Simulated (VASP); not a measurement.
These are PBE GGA, VASP's PBE PAW potentials (set 64) (plane waves; VASP) values and carry that method's errors.

The input files of a VASP run:

### KPOINTS
```
Automatic mesh
0
Gamma
6 6 1
0 0 0
```

INCAR:
```
! general
SYSTEM =Ge, (111) planes slid
PREC   =Normal
ENCUT  =400
LREAL  =Auto
LASPH  =T
SYMPREC=1E-4

! electronic loop
EDIFF  =1E-5
NELM   =100
NELMIN =4
ALGO   =Normal
LMAXMIX=4

! smearing
ISMEAR =0
SIGMA  =0.05

! functional
GGA    =PE

! ions
IBRION =2
NSW    =0
ISIF   =2
EDIFFG =-0.03

! output
LWAVE  =T
LCHARG =F
```

File POSCAR:
```
Ge, (111) planes slid
1
    4.0008100000     0.0000000000     0.0000000000
   -2.0004050000     3.4648030000     0.0000000000
    0.7501520000     0.4331000000    19.5998870000
Ge
12
Direct
 -0.0000250000  -0.0000130000   0.0001000000
 -0.0312750000  -0.0156370000   0.1251000000
  0.6249750000   0.3124880000   0.1667670000
  0.5937250000   0.2968630000   0.2917670000
  0.2499750000   0.6249880000   0.3334330000
  0.2187250000   0.6093630000   0.4584330000
 -0.1250250000  -0.0625120000   0.5001000000
 -0.1562750000  -0.0781370000   0.6251000000
  0.4999750000   0.2499880000   0.6667670000
  0.4687250000   0.2343630000   0.7917670000
  0.1249750000   0.5624870000   0.8334330000
  0.0937250000   0.5468620000   0.9584330000
```

POTCAR, in this order: Ge (PBE.64 set). Program: vasp_std.

The resulting files:

**OSZICAR**
```
       N       E                     dE             d eps       ncg     rms          rms(c)
DAV:   1     0.161072361034E+03    0.16107E+03   -0.15553E+04   806   0.103E+03
DAV:   2    -0.386504141005E+02   -0.19972E+03   -0.19133E+03  1029   0.162E+02
DAV:   3    -0.521477512496E+02   -0.13497E+02   -0.13292E+02  1013   0.441E+01
DAV:   4    -0.524168527152E+02   -0.26910E+00   -0.26587E+00   999   0.623E+00
DAV:   5    -0.524231972137E+02   -0.63445E-02   -0.63349E-02   993   0.800E-01    0.762E+00
DAV:   6    -0.520149087085E+02    0.40829E+00   -0.22018E-01   974   0.193E+00    0.467E+00
DAV:   7    -0.518333045382E+02    0.18160E+00   -0.46131E-01   960   0.303E+00    0.410E-01
DAV:   8    -0.518356044386E+02   -0.22999E-02   -0.42063E-02   982   0.117E+00    0.255E-01
DAV:   9    -0.518388581915E+02   -0.32538E-02   -0.15749E-02   897   0.517E-01    0.606E-02
DAV:  10    -0.518389153058E+02   -0.57114E-04   -0.55350E-04  1028   0.109E-01    0.414E-02
DAV:  11    -0.518389822668E+02   -0.66961E-04   -0.13267E-04   993   0.684E-02    0.216E-02
DAV:  12    -0.518390189492E+02   -0.36682E-04   -0.14228E-04   960   0.528E-02    0.579E-03
DAV:  13    -0.518390216277E+02   -0.26785E-05   -0.79614E-06   613   0.149E-02
   1 F= -.51839022E+02 E0= -.51836972E+02  d E =-.409980E-02
```

OUTCAR:
```
------------------------ aborting loop because EDIFF is reached ----------------------------------------
  FORCE on cell =-STRESS in cart. coord.  units (eV):
  Direction    XX          YY          ZZ          XY          YZ          ZX
  --------------------------------------------------------------------------------------
  Total        8.8186833     15.1093075      8.9140404     -5.4478409     -0.6149589     -1.0651396
  in kB       52.0037053     89.0994659     52.5660255    -32.1258742     -3.6264075     -6.2811197
  external PRESSURE =      64.5563989 kB  Pullay stress =       0.0000000 kB
  volume of cell :      271.69
      direct lattice vectors                 reciprocal lattice vectors
     4.000810000  0.000000000  0.000000000     0.249949385  0.144308349 -0.012755174
    -2.000405000  3.464803000  0.000000000     0.000000000  0.288616698 -0.006377582
     0.750152000  0.433100000 19.599887000     0.000000000  0.000000000  0.051020702
 POSITION                                       TOTAL-FORCE (eV/Angst)
 -----------------------------------------------------------------------------------
      2.00041      3.46480      0.00196        -1.482870     -0.856136      2.561167
      2.00040      3.46480      2.45195        -0.084023     -0.048510     -0.091617
      2.00040      1.15494      3.26861         0.084957      0.049050      0.019668
      2.00040      1.15494      5.71860        -0.019934     -0.011509     -0.007562
     -0.00000      2.30987      6.53525         0.027006      0.015592      0.006114
     -0.00000      2.30987      8.98523        -0.000583     -0.000336      0.019215
      2.00040      3.46480      9.80190         0.000583      0.000336     -0.019215
      2.00040      3.46480     12.25189        -0.027006     -0.015592     -0.006114
      2.00040      1.15494     13.06856         0.019934      0.011509      0.007562
      2.00040      1.15494     15.51854        -0.084957     -0.049050     -0.019668
      0.00000      2.30987     16.33519         0.084023      0.048510      0.091617
      0.00000      2.30987     18.78518         1.482870      0.856136     -2.561167
 -----------------------------------------------------------------------------------
    total drift:                                0.000822     -0.001142     -0.003990
  FREE ENERGIE OF THE ION-ELECTRON SYSTEM (eV)
  ---------------------------------------------------
  free  energy   TOTEN  =       -51.8390216277 eV

  energy  without entropy=      -51.8349218327  energy(sigma->0) =      -51.83697173
```
(Selected blocks of OUTCAR.)

OUTCAR:
```
 val. band max:        3.8405267232   @ k =   0.0000   0.0000   0.0000

 cond. band min:       3.8546153887   @ k =   0.0000   0.5000   0.0000


 Fermi energy:         3.8484272687

 k-point     1 :       0.0000    0.0000    0.0000
  band No.  band energies     occupation
      1      -9.1607      2.00000
      2      -8.7872      2.00000
      3      -8.6794      2.00000
      4      -7.8805      2.00000
      5      -7.7498      2.00000
      6      -6.9923      2.00000
      7      -3.8550      2.00000
      8      -2.3511      2.00000
      9      -2.3504      2.00000
     10       0.5737      2.00000
     11       0.5936      2.00000
     12       0.6866      2.00000
     13       2.4281      2.00000
     14       2.4540      2.00000
     15       2.5400      2.00000
     16       2.6008      2.00000
     17       2.8761      2.00000
     18       3.0042      2.00000
     19       3.1354      2.00000
     20       3.2574      2.00000
     21       3.6104      2.00000
     22       3.6786      2.00000
     23       3.7495      1.99487
     24       3.8405      1.17682
     25       3.9250      0.03043
     26       4.1272      0.00000
     27       4.1690      0.00000
     28       4.4295      0.00000
     29       4.7169      0.00000
     30       4.8722      0.00000
     31       6.0420      0.00000

 k-point     2 :       0.1667   -0.0000    0.0000
  band No.  band energies     occupation
      1      -8.9126      2.00000
      2      -8.5116      2.00000
      3      -8.3744      2.00000
      4      -7.6270      2.00000
      5      -7.4363      2.00000
      6      -6.6988      2.00000
      7      -3.8208      2.00000
      8      -2.5319      2.00000
      9      -2.2954      2.00000
     10      -0.1964      2.00000
     11      -0.0626      2.00000
     12       0.4738      2.00000
     13       0.5185      2.00000
     14       0.7030      2.00000
     15       0.9498      2.00000
     16       1.6839      2.00000
     17       1.8391      2.00000
...
```

The cell is a supercell, built from Ge (diamond).
